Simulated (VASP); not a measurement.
Here is a VASP 6.6.1 calculation.

File INCAR:

```
SYSTEM = Si6F
PREC = Accurate
ENCUT = 400
EDIFF = 1E-6
ISMEAR = 0
SIGMA = 0.02
LREAL = .False.
LASPH = .True.
NELM = 100
ALGO = Fast
ISIF = 2
LWAVE = .False.
LCHARG = .True.
GGA = PE
LELF = .True.
LVHAR = .True.
LVACPOTAV = .True.
```

File KPOINTS:

```
Automatic mesh
0
Gamma
  8 8 1
  0 0 0
```

File POSCAR:

```
Si6F
1.0
    3.8400000000      0.0000000000      0.0000000000
   -1.9200000000      3.3255380000      0.0000000000
    0.0000000000      0.0000000000     33.6840000000
Si F
12 2
Direct
    0.0000000000      0.0000000000      0.2543370000
    0.3333330000      0.6666670000      0.2770610000
    0.3333330000      0.6666670000      0.3473470000
    0.6666670000      0.3333340000      0.3710080000
    0.6666670000      0.3333340000      0.4412170000
    0.0000000000      0.0000000000      0.4648900000
    1.0000000000      0.0000000000      0.5351100000
    0.3333330000      0.6666670000      0.5587820000
    0.3333330000      0.6666670000      0.6289920000
    0.6666670000      0.3333340000      0.6526530000
    0.6666670000      0.3333340000      0.7229390000
    1.0000000000      1.0000000000      0.7456630000
    0.0000000000      0.0000000000      0.7939310000
    0.0000001000      1.0000000000      0.2060690000
```

Potentials or basis: VASP PAW PBE potentials, release 64 (Si, F).

The run is started by

```bash
$ cat potpaw_PBE.64/Si/POTCAR potpaw_PBE.64/F/POTCAR > POTCAR
$ mpirun -np 1 vasp_std > vasp.out
```

Task: Estimate the band gap on the k mesh.

Result: 0.78 eV, indirect (least direct gap 1.53 eV).

Task: Predict the largest force.

Result: 0.013 eV/Å.

Forces on the atoms (eV/Å):
```
Si   0.000  0.000 -0.013
Si   0.000  0.000  0.004
Si   0.000  0.000 -0.007
Si   0.000  0.000  0.007
Si   0.000  0.000 -0.005
Si   0.000  0.000  0.003
Si   0.000  0.000 -0.003
Si   0.000  0.000  0.005
Si   0.000  0.000 -0.007
Si   0.000  0.000  0.007
Si   0.000  0.000 -0.004
Si   0.000  0.000  0.013
F    0.000  0.000 -0.002
F    0.000  0.000  0.002
```

 As with any semilocal functional, this PBE gap is likely too small.

Cost: the VASP run behind this needed 2.3 min (wall time) on one MPI rank of Intel Xeon 6975P-C (Granite Rapids). The host was shared, so the time is rough.
